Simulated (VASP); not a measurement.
# Mg3AlNO3 (P3m1) in VASP: further runs

The runs below take Mg3AlNO3 through single point, relaxation of cell and atoms, with PBEsol.

All numbers are computed with VASP 6.6.1; they aren't measurements. Logs are shortened: lines on timing, memory, paths and dates and some standing lists are left out, and cuts for length are marked.

## 1. The cell of the first run

The structure is trigonal, space group P3m1 (No. 156). Conventional cell: a = 3.472 Å, b = 3.472 Å, c = 8.432 Å, α = 90.00°, β = 90.00°, γ = 120.00°. Al (site symmetry 3m) has 1 N at 1.86 Å and 4 O at 1.91 to 2.01 Å within 2.5 Å. Within 2.7 Å of Mg (site symmetry 3m) lie 3 N at 2.01 Å and 2 O at 2.15 to 2.25 Å. Within 2.7 Å of Mg (site symmetry 3m) lie 4 O at 2.03 to 2.57 Å and 1 N at 2.09 Å. Within 2.6 Å of Mg (site symmetry 3m) lie 5 O at 1.99 to 2.04 Å. N (site symmetry 3m) has 1 Al at 1.86 Å and 4 Mg at 2.01 to 2.09 Å within 2.5 Å. O (site symmetry 3m) has 5 Mg at 1.99 to 2.25 Å within 2.6 Å. O (site symmetry 3m) has 1 Al at 1.91 Å and 3 Mg at 2.02 Å within 2.5 Å. Within 2.7 Å of O (site symmetry 3m) lie 3 Al at 2.01 Å and 2 Mg at 2.04 to 2.15 Å and 3 O at 2.66 Å.

## 2. Single point, PBEsol

INCAR reads:

```
PREC = Accurate
ENCUT = 520
EDIFF = 1E-6
ISMEAR = 0
SIGMA = 0.1
LREAL = False
LASPH = True
NELM = 100
ALGO = Normal
ISIF = 2
LWAVE = False
LCHARG = False
GGA = PS
NBANDS = 26
```

KPOINTS reads:

```
regular mesh
0
Gamma
  9 9 2
```

POSCAR reads:

```
Mg3AlNO3
1.0
    3.4720945005      0.0000000000      0.0000000000
   -1.7360472503      3.0069220418      0.0000000000
    0.0000000000      0.0000000000      8.4320834844
Al Mg N O
1 3 1 3
Direct
    0.3333333333      0.6666666667     -0.0216310059
    0.6666666667      0.3333333333      0.2145980599
    0.3333333333      0.6666666667      0.4466394036
    0.6666666667      0.3333333333      0.7184186100
    0.3333333333      0.6666666667      0.1984368425
    0.6666666667      0.3333333333      0.4819839214
    0.3333333333      0.6666666667      0.7516936038
    0.6666666667      0.3333333333      0.9598605646
```

Potentials or basis: VASP PAW PBE potentials, release 64 (Al, Mg, N, O).

Run with:

```bash
cat potpaw_PBE.64/Al/POTCAR potpaw_PBE.64/Mg/POTCAR potpaw_PBE.64/N/POTCAR potpaw_PBE.64/O/POTCAR > POTCAR
mpirun -np 1 vasp_std > vasp.out
```

OUTCAR:

```text
PREC = Accurate
   ENCUT = 520
   EDIFF = 1E-6
   ISMEAR = 0
   LREAL = False
   LASPH = True
   NELM = 100
   ISIF = 2
   GGA = PS

 ion  position               nearest neighbor table
   1  0.333  0.667  0.978-   5 1.86   7 1.91   8 2.01   8 2.01   8 2.01   2 2.83   2 2.83   2 2.83
                             4 2.97   4 2.97   4 2.97
   2  0.667  0.333  0.215-   5 2.01   5 2.01   5 2.01   8 2.15   6 2.25   3 2.80   3 2.80   3 2.80
                             1 2.83   1 2.83   1 2.83
   3  0.333  0.667  0.447-   6 2.03   6 2.03   6 2.03   5 2.09   7 2.57   2 2.80   2 2.80   2 2.80
                             4 3.04   4 3.04   4 3.04
   4  0.667  0.333  0.718-   6 1.99   7 2.02   7 2.02   7 2.02   8 2.04   1 2.97   1 2.97   1 2.97
                             3 3.04   3 3.04   3 3.04
   5  0.333  0.667  0.198-   1 1.86   2 2.01   2 2.01   2 2.01   3 2.09
   6  0.667  0.333  0.482-   4 1.99   3 2.03   3 2.03   3 2.03   2 2.25
   7  0.333  0.667  0.752-   1 1.91   4 2.02   4 2.02   4 2.02   3 2.57
   8  0.667  0.333  0.960-   1 2.01   1 2.01   1 2.01   4 2.04   2 2.15

  LATTYP: Found a hexagonal cell.
 ALAT       =     3.4720945005
 C/A-ratio  =     2.4285293742

  Lattice vectors:

 A1 = (   3.4720945005,   0.0000000000,   0.0000000000)
 A2 = (  -1.7360472503,   3.0069220418,   0.0000000000)
 A3 = (   0.0000000000,   0.0000000000,   8.4320834844)

Analysis of symmetry for initial positions (statically):
=====================================================================
 Subroutine PRICEL returns:
 Original cell was already a primitive cell.

 Routine SETGRP: Setting up the symmetry group for a
 hexagonal supercell.

 Subroutine GETGRP returns: Found  6 space group operations
 (whereof  6 operations were pure point group operations)
 out of a pool of 24 trial point group operations.

The static configuration has the point symmetry C_3v.

Analysis of symmetry for dynamics (positions and initial velocities):
=====================================================================
 Subroutine PRICEL returns:
 Original cell was already a primitive cell.

 Routine SETGRP: Setting up the symmetry group for a
 hexagonal supercell.

 Subroutine GETGRP returns: Found  6 space group operations
 (whereof  6 operations were pure point group operations)
 out of a pool of 24 trial point group operations.

The dynamic configuration has the point symmetry C_3v.

 Subroutine INISYM returns: Found  6 space group operations
 (whereof  6 operations are pure point group operations),
 and found     1 'primitive' translations

----------------------------------------------------------------------------------------

                                     Primitive cell

  volume of cell :      88.0336

  direct lattice vectors                    reciprocal lattice vectors
     3.472094500  0.000000000  0.000000000     0.288010594  0.166282994  0.000000000
    -1.736047250  3.006922042  0.000000000     0.000000000  0.332565988  0.000000000
     0.000000000  0.000000000  8.432083484     0.000000000  0.000000000  0.118594651

  length of vectors
     3.472094500  3.472094501  8.432083484     0.332565988  0.332565988  0.118594651

  position of ions in fractional coordinates (direct lattice)
     0.333333333  0.666666667  0.978368994
     0.666666667  0.333333333  0.214598060
     0.333333333  0.666666667  0.446639404
     0.666666667  0.333333333  0.718418610
     0.333333333  0.666666667  0.198436843
     0.666666667  0.333333333  0.481983921
     0.333333333  0.666666667  0.751693604
     0.666666667  0.333333333  0.959860565

  ion indices of the primitive-cell ions
   primitive index   ion index
                 1           1
                 2           2
                 3           3
                 4           4
                 5           5
                 6           6
                 7           7
                 8           8

----------------------------------------------------------------------------------------

 KPOINTS: regular mesh

Automatic generation of k-mesh.
 Grid dimensions read from file:
 generate k-points for:    9    9    2

 Generating k-lattice:

  Cartesian coordinates                     Fractional coordinates (reciprocal lattice)
     0.032001177  0.018475888  0.000000000     0.111111111  0.000000000  0.000000000
     0.000000000  0.036951776  0.000000000     0.000000000  0.111111111  0.000000000
     0.000000000  0.000000000  0.059297326     0.000000000  0.000000000  0.500000000

  Length of vectors
     0.036951776  0.036951776  0.059297326

  Shift w.r.t. Gamma in fractional coordinates (k-lattice)
     0.000000000  0.000000000  0.000000000

 Subroutine IBZKPT returns following result:
 ===========================================

 Found     24 irreducible k-points:

 Following reciprocal coordinates:
            Coordinates               Weight
  0.000000  0.000000  0.000000      1.000000
  0.111111 -0.000000  0.000000      6.000000
  0.222222 -0.000000  0.000000      6.000000
  0.333333  0.000000  0.000000      6.000000
  0.444444 -0.000000  0.000000      6.000000
  0.111111  0.111111  0.000000      6.000000
[... 16 lines left out ...]
  0.333333  0.222222  0.500000     12.000000
  0.333333  0.333333  0.500000      2.000000
   k-points           NKPTS =     24   k-points in BZ     NKDIM =     24   number of bands    NBANDS=     26
   number of dos      NEDOS =    301   number of ions     NIONS =      8
   total plane-waves  NPLWV =  50176
   dimension x,y,z NGX =    28 NGY =   28 NGZ =   64
   dimension x,y,z NGXF=    56 NGYF=   56 NGZF=  128
   ions per type =               1   3   1   3
   NGX,Y,Z   is equivalent  to a cutoff of  13.41, 13.41, 12.62 a.u.
   NGXF,Y,Z  is equivalent  to a cutoff of  26.81, 26.81, 25.24 a.u.
 SYSTEM =  unknown system
   PREC   = accura    normal or accurate (medium, high low for compatibility)
   ISTART =      0    job   : 0-new  1-cont  2-samecut
   ICHARG =      2    charge: 1-file 2-atom 10-const
   ISPIN  =      1    spin polarized calculation?
   LNONCOLLINEAR =      F non collinear calculations
   LSORBIT =      F    spin-orbit coupling
   LASPH  =      T    aspherical Exc in radial PAW
   ENCUT  =  520.0 eV  38.22 Ry    6.18 a.u.   6.46  6.46 15.68*2*pi/ulx,y,z
   NELM   =    100;   NELMIN=  2; NELMDL= -5     # of ELM steps
   EDIFF  = 0.1E-05   stopping-criterion for ELM
   LREAL  =      F    real-space projection
   EDIFFG = 0.1E-04   stopping-criterion for IOM
   NSW    =      0    number of steps for IOM
   IBRION =     -1    ionic relax: 0-MD 1-quasi-New 2-CG
   NFREE  =      0    steps in history (QN), initial steepest desc. (CG)
   ISIF   =      2    stress and relaxation
   ISYM   =      2    0-nonsym 1-usesym 2-fastsym
   POTIM  = 0.5000    time-step for ionic-motion
   TEBEG  =    0.0;   TEEND  =   0.0 temperature during run
   PSTRESS=    0.0 pullay stress
   NELECT =      32.0000    total number of electrons
   NUPDOWN=      -1.0000    fix difference up-down
   EMIN   =  10.00;   EMAX   =-10.00  energy-range for DOS
   EFERMI =   0.00;   METHOD = LEGACY
   ISMEAR =     0;   SIGMA  =   0.10  broadening in eV -4-tet -1-fermi 0-gaus
   EFERMI_NEDOS =   21; number of points for ismear=-14 and -15
   IALGO  =     38    algorithm
   IMIX   =      4    mixing-type and parameters
     AMIX     =   0.40;   BMIX     =  1.00
     AMIX_MAG =   1.60;   BMIX_MAG =  1.00
  volume/ion in A,a.u.               =      11.00        74.26
  Fermi-wavevector in a.u.,A,eV,Ry     =   1.168356  2.207873 18.572719  1.365056
  Thomas-Fermi vector in A             =   2.304844
   LORBIT       =      0    0 simple, 1 ext, 2 COOP (PROOUT), +10 PAW based schemes
   GGA     = PS    functional components
   LHFCALC =     F    Hartree Fock is set to
   AEXX    =    0.0000 exact exchange contribution
   IVDW    =     0    specifies the selected vdW correction
   LEPSILON=     F    determine dielectric tensor
   LRPA    =     F    only Hartree local field effects (RPA)
 non-spin polarized calculation
 Gauss-broadening in eV      SIGMA  =   0.10
  energy-cutoff  :      520.00
  volume of cell :       88.03
 maximum number of plane-waves:      2390
 NGX is ok and might be reduce to    28
   NGX = 13   NGY = 13   NGZ = 31

 number of electron      31.9999998 magnetization

 Free energy of the ion-electron system (eV)
  ---------------------------------------------------
  ext. energy  EPLUGINS =         0.00000000
  ---------------------------------------------------
  free energy    TOTEN  =       -51.24357644 eV

  energy without entropy =      -51.24357644  energy(sigma->0) =      -51.24357644

 E-fermi :   4.5524     XC(G=0): -10.4575

 val. band max:        4.0515197292   @ k =   0.0000   0.0000   0.5000
 cond. band min:       5.6444857180   @ k =   0.0000   0.0000   0.0000
 fundamental gap:      1.5929659888
 Fermi energy:         4.5523764448

 k-point     1 :       0.0000    0.0000    0.0000
  band No.  band energies     occupation
      1     -15.2691      2.00000
      2     -13.8930      2.00000
      3     -13.4861      2.00000
      4      -8.4019      2.00000
      5      -1.5055      2.00000
      6      -0.3802      2.00000
[... 18 lines left out ...]
     25      15.0989      0.00000
     26      15.4741      0.00000

 k-point     2 :       0.1111   -0.0000    0.0000
  band No.  band energies     occupation
      1     -15.2046      2.00000
      2     -13.8667      2.00000
      3     -13.4792      2.00000
      4      -8.3492      2.00000
      5      -1.4931      2.00000
      6      -0.9319      2.00000
[... 18 lines left out ...]
     25      15.2773      0.00000
[... 608 lines left out ...]
     25      14.8829      0.00000
     26      15.1670      0.00000

 k-point    24 :       0.3333    0.3333    0.5000
  band No.  band energies     occupation
      1     -14.4568      2.00000
      2     -13.8453      2.00000
      3     -13.3748      2.00000
      4      -7.8351      2.00000
      5      -2.3384      2.00000
      6      -2.2846      2.00000
[... 18 lines left out ...]
     25      14.9390      0.00000
     26      15.1844      0.00000

------------------------ aborting loop because EDIFF is reached ----------------------------------------

  FORCE on cell =-STRESS in cart. coord.  units (eV):
  Direction    XX          YY          ZZ          XY          YZ          ZX
  --------------------------------------------------------------------------------------
  -------------------------------------------------------------------------------------
  Total        0.0284772      0.0284772     -0.1849055     -0.0000000      0.0000000     -0.0000000
  in kB        0.5182734      0.5182734     -3.3652066     -0.0000000      0.0000000     -0.0000000
  external PRESSURE =      -0.7762199 kB  Pullay stress =       0.0000000 kB

 VOLUME and BASIS-vectors are now :
 -----------------------------------------------------------------------------
  energy-cutoff  :      520.00
  volume of cell :       88.03
      direct lattice vectors                 reciprocal lattice vectors
     3.472094500  0.000000000  0.000000000     0.288010594  0.166282994  0.000000000
    -1.736047250  3.006922042  0.000000000     0.000000000  0.332565988  0.000000000
     0.000000000  0.000000000  8.432083484     0.000000000  0.000000000  0.118594651

 POSITION                                       TOTAL-FORCE (eV/Angst)
 -----------------------------------------------------------------------------------
     -0.00000      2.00461      8.24969        -0.000000     -0.000000      0.033332
      1.73605      1.00231      1.80951        -0.000000     -0.000000     -0.012077
     -0.00000      2.00461      3.76610        -0.000000     -0.000000      0.001517
      1.73605      1.00231      6.05777        -0.000000      0.000000      0.003907
     -0.00000      2.00461      1.67324        -0.000000      0.000000      0.028691
      1.73605      1.00231      4.06413        -0.000000      0.000000     -0.004800
     -0.00000      2.00461      6.33834         0.000000      0.000000     -0.027962
      1.73605      1.00231      8.09362         0.000000     -0.000000     -0.022609
 -----------------------------------------------------------------------------------
    total drift:                               -0.000000      0.000000     -0.000442

  FREE ENERGIE OF THE ION-ELECTRON SYSTEM (eV)
  ---------------------------------------------------
  free  energy   TOTEN  =       -51.2435764404 eV

  energy  without entropy=      -51.2435764404  energy(sigma->0) =      -51.24357644
```

Run time: 87 s. Hardware: 1 thread of AMD EPYC 7R43 (Zen 3), shared host; peak memory 0.19 GiB.

Results:

- Free energy: -51.2436 eV
- Pressure: -0.1 GPa
- Largest force: 0.033 eV/Å
- Band gap on the k mesh: 1.59 eV, direct

Forces in eV/Å, atoms in the order of the input:
```
Al   0.000  0.000  0.033
Mg   0.000  0.000 -0.012
Mg   0.000  0.000  0.002
Mg   0.000  0.000  0.004
N    0.000  0.000  0.029
O    0.000  0.000 -0.005
O    0.000  0.000 -0.028
O    0.000  0.000 -0.023
```

Stress tensor (GPa, compression positive):
```
 0.05  0.00  0.00
 0.00  0.05  0.00
 0.00  0.00 -0.34
```

Levels at points of the mesh, in eV from the valence-band top:
| k point | band 12 | band 13 | band 14 | band 15 | band 16 | band 17 | band 18 | band 19 | band 20 | band 21 |
| --- | --- | --- | --- | --- | --- | --- | --- | --- | --- | --- |
| (0.00, 0.00, 0.00) | -2.74 | -2.74 | -1.18 | 0.00 | 0.00 | 1.59 | 4.40 | 5.58 | 7.33 | 8.45 |
| (0.00, 0.00, 0.50) | -2.73 | -2.73 | -1.95 | 0.00 | 0.00 | 2.57 | 3.14 | 6.51 | 7.18 | 8.42 |

Caveat: the PAW data sets were made with another functional, which shifts forces and pressure a little.

## 3. Relaxation of cell and atoms, PBEsol

This run uses another cell than the first one, of 11.51 Å³/atom, 1.046 times its volume.

INCAR reads:

```
PREC = Accurate
ENCUT = 600
EDIFF = 1E-6
ISMEAR = 0
SIGMA = 0.1
LREAL = False
LASPH = True
NELM = 80
ALGO = Normal
ISIF = 3
LWAVE = False
LCHARG = False
GGA = PS
IBRION = 2
NSW = 100
EDIFFG = -0.05
```

KPOINTS reads:

```
Automatic mesh
0
Gamma
  9 9 2
```

POSCAR reads:

```
Mg3AlNO3
1.0
    3.2375000000      0.0000000000      0.0000000000
   -1.6187500000      2.8037600000      0.0000000000
    0.0000000000      0.0000000000     10.1400000000
Al Mg N O
1 3 1 3
Direct
    0.3333330000      0.6666670000      0.0000000000
    0.6666670000      0.3333330000      0.2500000000
    0.3333330000      0.6666670000      0.5000000000
    0.6666670000      0.3333330000      0.7500000000
    0.3333330000      0.6666670000      0.1875000000
    0.6666670000      0.3333330000      0.4375000000
    0.3333330000      0.6666670000      0.6875000000
    0.6666670000      0.3333330000      0.9375000000
```

Potentials or basis: VASP PAW PBE potentials, release 64 (Al, Mg, N, O).

Run with:

```bash
cat potpaw_PBE.64/Al/POTCAR potpaw_PBE.64/Mg/POTCAR potpaw_PBE.64/N/POTCAR potpaw_PBE.64/O/POTCAR > POTCAR
mpirun -np 1 vasp_std > vasp.out
```

Run time: 42 min. Hardware: 1 thread of AMD EPYC 7R43 (Zen 3), shared host; peak memory 0.25 GiB.

It converged, with:

```yaml
Free_energy: -51.2595 eV
Relaxed_volume: 10.98 Å³/atom
Relaxed_cell: a = 3.475 Å, b = 3.475 Å, c = 8.395 Å, α = 90.00°, β = 90.00°, γ = 120.00°
Space_group_after_relaxing_to_0.05_Å: P3m1 (No. 156)
Energy_gained_by_relaxing: 199.2 meV/atom
Ionic_steps: 45
Pressure_after_relaxing: 0.0 GPa
Largest_force_after_relaxing: 0.042 eV/Å
Band_gap_on_the_k_mesh: 1.58 eV, direct
```

Forces in eV/Å, atoms in the order of the input:
```
Al   0.000  0.000  0.015
Mg   0.000  0.000 -0.023
Mg   0.000  0.000 -0.022
Mg   0.000  0.000  0.009
N    0.000  0.000 -0.005
O    0.000  0.000 -0.015
O    0.000  0.000  0.042
O    0.000  0.000 -0.002
```

Step by step:
```
step  energy change (eV)  largest force (eV/Å)  pressure (GPa)  volume (Å³)
   1              0.0000                3.7655            3.36        92.04
   3             -0.6610                0.8850            0.85        93.92
   5             -0.7124                0.4753           -0.62        94.65
   7             -0.7284                0.3772           -0.05        94.44
   9             -0.7601                0.3826           -0.15        93.87
  11             -0.7831                0.7600           -0.03        93.27
  13             -0.8043                0.6683           -0.38        92.88
  15             -0.9001                1.1343           -1.33        90.84
  17             -0.8733                1.2405           -0.73        90.69
  19             -0.8775                1.4020           -0.53        90.27
  21             -0.8789                1.5741           -0.37        89.95
  23             -0.8960                1.7747           -0.40        89.51
  25             -0.9408                1.5917           -0.73        89.46
  27             -1.0508                1.0719           -1.77        89.25
  29             -1.0593                1.1796           -2.03        89.15
  31             -1.1887                0.8620           -0.07        87.66
  33             -1.3466                1.0632            2.89        85.77
  35             -1.2462                3.1140            2.66        88.42
  37             -1.5511                0.7635            0.74        87.41
  39             -1.5827                0.4100            0.07        87.76
  41             -1.5913                0.0719           -0.05        87.93
  43             -1.5928                0.0520            0.00        87.85
  45             -1.5932                0.0421            0.03        87.81
```

Final structure:
```xyz
8
Lattice="3.4754 0.0000 0.0000 -1.7377 3.0098 0.0000 0.0000 0.0000 8.3953" Properties=species:S:1:pos:R:3 pbc="T T T"
Al    0.0000    2.0065    8.2133
Mg    1.7377    1.0033    1.8116
Mg    0.0000    2.0065    3.7640
Mg    1.7377    1.0033    6.0279
N     0.0000    2.0065    1.6707
O     1.7377    1.0033    4.0433
O     0.0000    2.0065    6.2937
O     1.7377    1.0033    8.0531
```

Levels at points of the mesh, in eV from the valence-band top:
```csv
k point,band 14,band 15,band 16,band 17,band 18,band 19
"(0.00, 0.00, 0.00)",-1.18,0.00,0.00,1.58,4.41,5.59
"(0.00, 0.00, 0.50)",-1.96,0.00,0.00,2.55,3.16,6.51
```

Caveat: the PAW data sets were made with another functional, which shifts forces and pressure a little; the relaxation stopped at a loose force limit of 0.05 eV/Å, so its end isn't a converged minimum. PBEsol gaps usually lie below the measured ones, often by a third to a half.
